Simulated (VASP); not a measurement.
A VASP calculation is set up with these files.

File POSCAR:
```
LiF
1
    0.0000000000     2.0150000000     2.0150000000
    2.0150000000     0.0000000000     2.0150000000
    2.0150000000     2.0150000000     0.0000000000
Li F
1 2
Direct
  0.0000000000   0.0000000000   0.0000000000
  0.5000000000   0.5000000000   0.5000000000
  0.5500000000   0.5500000000   0.5500000000
```

INCAR:
```
SYSTEM = LiF
PREC = Accurate
ENCUT = 520
EDIFF = 1E-6
NELM = 40
ALGO = Normal
LREAL = .FALSE.
LASPH = .TRUE.
ISMEAR = 0
SIGMA = 0.05
GGA = PE
LWAVE = .FALSE.
LCHARG = .FALSE.
ISIF = 2
```

### KPOINTS
```
Automatic mesh
0
Gamma
9 9 9
0 0 0
```

POTCAR, in this order: Li_sv F (PBE.64 set). Program: vasp_std.

What VASP printed:

### standard output
```
 POSCAR found type information on POSCAR LiF
 POSCAR found :  2 types and       3 ions
 Reading from existing POTCAR
 Reading from existing POTCAR
 LDA part: xc-table for (Slater+PW92), standard interpolation

 -----------------------------------------------------------------------------
|                                                                             |
|           W    W    AA    RRRRR   N    N  II  N    N   GGGG   !!!           |
|           W    W   A  A   R    R  NN   N  II  NN   N  G    G  !!!           |
|           W    W  A    A  R    R  N N  N  II  N N  N  G       !!!           |
|           W WW W  AAAAAA  RRRRR   N  N N  II  N  N N  G  GGG   !            |
|           WW  WW  A    A  R   R   N   NN  II  N   NN  G    G                |
|           W    W  A    A  R    R  N    N  II  N    N   GGGG   !!!           |
|                                                                             |
|     The distance between some ions is very small. Please check the          |
|     nearest-neighbor list in the OUTCAR file.                               |
|     I HOPE YOU KNOW WHAT YOU ARE DOING!                                     |
|                                                                             |
 -----------------------------------------------------------------------------

 POSCAR, INCAR and KPOINTS ok, starting setup
 WAVECAR not read
 entering main loop
       N       E                     dE             d eps       ncg     rms          rms(c)
DAV:   1     0.785833010720E+03    0.78583E+03   -0.12898E+04  2360   0.153E+03
DAV:   2     0.701042647106E+03   -0.84790E+02   -0.81471E+02  2512   0.373E+02
DAV:   3     0.697681823270E+03   -0.33608E+01   -0.31974E+01  2572   0.590E+01
DAV:   4     0.697582438724E+03   -0.99385E-01   -0.99088E-01  2492   0.103E+01
DAV:   5     0.697579275630E+03   -0.31631E-02   -0.31627E-02  2788   0.139E+00    0.283E+01
DAV:   6     0.705889944868E+03    0.83107E+01   -0.53558E+00  2308   0.383E+01    0.148E+01
DAV:   7     0.709201705444E+03    0.33118E+01   -0.27126E+00  2132   0.287E+01    0.297E+00
DAV:   8     0.709302235181E+03    0.10053E+00   -0.27774E-01  2456   0.853E+00    0.792E-01
DAV:   9     0.709295997235E+03   -0.62379E-02   -0.24540E-02  2232   0.206E+00    0.277E-01
DAV:  10     0.709297686759E+03    0.16895E-02   -0.67857E-03  2204   0.858E-01    0.459E-02
DAV:  11     0.709297669492E+03   -0.17267E-04   -0.22670E-04  2348   0.170E-01    0.255E-02
DAV:  12     0.709297677545E+03    0.80524E-05   -0.40710E-05  2344   0.779E-02    0.569E-03
DAV:  13     0.709297677341E+03   -0.20383E-06   -0.22339E-06  1988   0.191E-02
   1 F= 0.70929768E+03 E0= 0.70929899E+03  d E =-.261536E-02
```

**OUTCAR**
```
------------------------ aborting loop because EDIFF is reached ----------------------------------------
  FORCE on cell =-STRESS in cart. coord.  units (eV):
  Direction    XX          YY          ZZ          XY          YZ          ZX
  --------------------------------------------------------------------------------------
  Total      582.8034682    582.8034682    582.8034682    570.7323385    570.7323385    570.7323385
  in kB    57066.0171871  57066.0171871  57066.0171871  55884.0556285  55884.0556285  55884.0556285
  external PRESSURE =   57066.0171871 kB  Pullay stress =       0.0000000 kB
  volume of cell :       16.36
      direct lattice vectors                 reciprocal lattice vectors
     0.000000000  2.015000000  2.015000000    -0.248138958  0.248138958  0.248138958
     2.015000000  0.000000000  2.015000000     0.248138958 -0.248138958  0.248138958
     2.015000000  2.015000000  0.000000000     0.248138958  0.248138958 -0.248138958
  FREE ENERGIE OF THE ION-ELECTRON SYSTEM (eV)
  ---------------------------------------------------
  free  energy   TOTEN  =       709.2976773409 eV

  energy  without entropy=      709.3002926960  energy(sigma->0) =      709.29898502
```
(Selected blocks of OUTCAR.)

Q: Read input and log: which fault does this run have?
A. the lattice vectors form a left-handed set
B. the tetrahedron method needs a mesh, and KPOINTS holds a single point
C. one atom is typed twice, on or next to the same site
D. IBRION is misspelt, so VASP ignores the line and takes its default

A: C, one atom is typed twice, on or next to the same site. The run ends without an error.

To mend it, correct POSCAR.
**POSCAR**
```
LiF
1
    0.0000000000     2.0150000000     2.0150000000
    2.0150000000     0.0000000000     2.0150000000
    2.0150000000     2.0150000000     0.0000000000
Li F
1 1
Direct
  0.0000000000   0.0000000000   0.0000000000
  0.5000000000   0.5000000000   0.5000000000
```
The mended run (PBE GGA, plane waves, VASP's PBE PAW potentials (set 64)) converges, and its OSZICAR ends with
```
   1 F= -.96379147E+01 E0= -.96379147E+01  d E =-.919234E-24
```

In the faulty run the extra F makes the electron count odd (17), and without spin polarisation that forces a metal. The mended cell has 10 electrons and a gap.
